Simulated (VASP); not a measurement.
VASP input:

KPOINTS:
```
k-points along high-symmetry lines
5
Line-mode
Reciprocal
  0.000000   0.000000   0.000000 ! GAMMA
  0.500000   0.000000   0.000000 ! M

  0.500000   0.000000   0.000000 ! M
  0.333333   0.333333   0.000000 ! K

  0.333333   0.333333   0.000000 ! K
  0.000000   0.000000   0.000000 ! GAMMA

  0.000000   0.000000   0.000000 ! GAMMA
  0.000000   0.000000   0.500000 ! A

  0.000000   0.000000   0.500000 ! A
  0.500000   0.000000   0.500000 ! L

  0.500000   0.000000   0.500000 ! L
  0.333333   0.333333   0.500000 ! H

  0.333333   0.333333   0.500000 ! H
  0.000000   0.000000   0.500000 ! A

  0.500000   0.000000   0.500000 ! L
  0.500000   0.000000   0.000000 ! M

  0.333333   0.333333   0.500000 ! H
  0.333333   0.333333   0.000000 ! K
```

File POSCAR:
```
Cd(HO)2
1
    3.5155300000     0.0000000000     0.0000000000
   -1.7577650000     3.0445380000     0.0000000000
    0.0000000000     0.0000000000     4.6429800000
Cd H O
1 2 2
Direct
  0.0000000000   0.0000000000   0.0000000000
  0.6666670000   0.3333330000   0.5509600000
  0.3333330000   0.6666670000   0.4490400000
  0.6666670000   0.3333330000   0.7593700000
  0.3333330000   0.6666670000   0.2406300000
```

INCAR:
```
SYSTEM = Cd(HO)2
PREC = Accurate
ENCUT = 520
EDIFF = 1E-6
NELM = 100
ALGO = Normal
LREAL = .FALSE.
LASPH = .TRUE.
ISMEAR = 0
SIGMA = 0.05
GGA = PE
LMAXMIX = 4
LWAVE = .FALSE.
LCHARG = .FALSE.
ISIF = 2
```

POTCAR, in this order: Cd H O (PBE.64 set). Program: vasp_std.

The run wrote:

### standard output
```
 POSCAR found type information on POSCAR CdH O
 POSCAR found :  3 types and       5 ions
 Reading from existing POTCAR
 Reading from existing POTCAR
 LDA part: xc-table for (Slater+PW92), standard interpolation
 POSCAR, INCAR and KPOINTS ok, starting setup
 WAVECAR not read
 entering main loop
       N       E                     dE             d eps       ncg     rms          rms(c)
DAV:   1     0.179990184024E+03    0.17999E+03   -0.15008E+04  1578   0.149E+03
DAV:   2    -0.161460758830E+02   -0.19614E+03   -0.19142E+03  1799   0.359E+02
DAV:   3    -0.258478768672E+02   -0.97018E+01   -0.95256E+01  1788   0.880E+01
DAV:   4    -0.259133983780E+02   -0.65522E-01   -0.65485E-01  1885   0.715E+00
DAV:   5    -0.259137290338E+02   -0.33066E-03   -0.33063E-03  1783   0.461E-01    0.139E+01
DAV:   6    -0.221704663280E+02    0.37433E+01   -0.14607E+01  1859   0.485E+01    0.961E+00
DAV:   7    -0.222198888397E+02   -0.49423E-01   -0.12830E+00  1542   0.109E+01    0.567E+00
DAV:   8    -0.222046301669E+02    0.15259E-01   -0.25001E-01  1880   0.447E+00    0.892E-01
DAV:   9    -0.221927792489E+02    0.11851E-01   -0.72354E-02  1637   0.227E+00    0.168E-01
DAV:  10    -0.221933179330E+02   -0.53868E-03   -0.76581E-03  1851   0.103E+00    0.134E-01
DAV:  11    -0.221933707512E+02   -0.52818E-04   -0.43779E-04  1674   0.285E-01    0.546E-02
DAV:  12    -0.221934319962E+02   -0.61245E-04   -0.15053E-04  1584   0.109E-01    0.270E-02
DAV:  13    -0.221934430718E+02   -0.11076E-04   -0.10952E-05  1733   0.296E-02    0.132E-02
DAV:  14    -0.221934451602E+02   -0.20884E-05   -0.46492E-06  1559   0.235E-02    0.188E-03
DAV:  15    -0.221934453187E+02   -0.15854E-06   -0.49147E-07  1219   0.958E-03
   1 F= -.22193445E+02 E0= -.22193445E+02  d E =-.992567E-14
```

**OUTCAR**
```
------------------------ aborting loop because EDIFF is reached ----------------------------------------
  FORCE on cell =-STRESS in cart. coord.  units (eV):
  Direction    XX          YY          ZZ          XY          YZ          ZX
  --------------------------------------------------------------------------------------
  Total        1.6379360      1.6379357      1.4420063     -0.0000000     -0.0000000     -0.0000000
  in kB       52.8078500     52.8078400     46.4909806     -0.0000000     -0.0000000     -0.0000000
  external PRESSURE =      50.7022235 kB  Pullay stress =       0.0000000 kB
  volume of cell :       49.69
      direct lattice vectors                 reciprocal lattice vectors
     3.515530000  0.000000000  0.000000000     0.284452131  0.164228530  0.000000000
    -1.757765000  3.044538000  0.000000000     0.000000000  0.328457060  0.000000000
     0.000000000  0.000000000  4.642980000     0.000000000  0.000000000  0.215378916
 POSITION                                       TOTAL-FORCE (eV/Angst)
 -----------------------------------------------------------------------------------
      0.00000      0.00000      0.00000        -0.000000      0.000000      0.000000
      1.75777      1.01484      2.55810        -0.000000     -0.000000     -0.297496
     -0.00000      2.02969      2.08488        -0.000000      0.000000      0.297496
      1.75777      1.01484      3.52574        -0.000000      0.000000      0.134594
     -0.00000      2.02969      1.11724         0.000000      0.000000     -0.134594
 -----------------------------------------------------------------------------------
    total drift:                                0.000000     -0.000000      0.000000
  FREE ENERGIE OF THE ION-ELECTRON SYSTEM (eV)
  ---------------------------------------------------
  free  energy   TOTEN  =       -22.1934453187 eV

  energy  without entropy=      -22.1934453187  energy(sigma->0) =      -22.19344532
```
(Selected blocks of OUTCAR.)

Problem. The run ends quietly. Is anything wrong with it?

Solution. The cause: a line-mode KPOINTS file was used for a self-consistent run. The run ends without an error. Against the sound run, the energy per atom (σ→0) rises by 0.073 eV/atom; the pressure increases by 0.81 GPa; the largest force falls by 0.071 eV/Å. To mend it, correct KPOINTS.
### KPOINTS
```
Automatic mesh
0
Gamma
6 6 4
0 0 0
```
The mended run (PBE GGA, plane waves, VASP's PBE PAW potentials (set 64)) converges, and its OSZICAR ends with
```
   1 F= -.22558291E+02 E0= -.22558291E+02  d E =-.237789E-12
```

The structure comes from a computed database's CdH2O2 entry (P-3m1); how it stands against other phases isn't given here. The cell was not relaxed at this level.
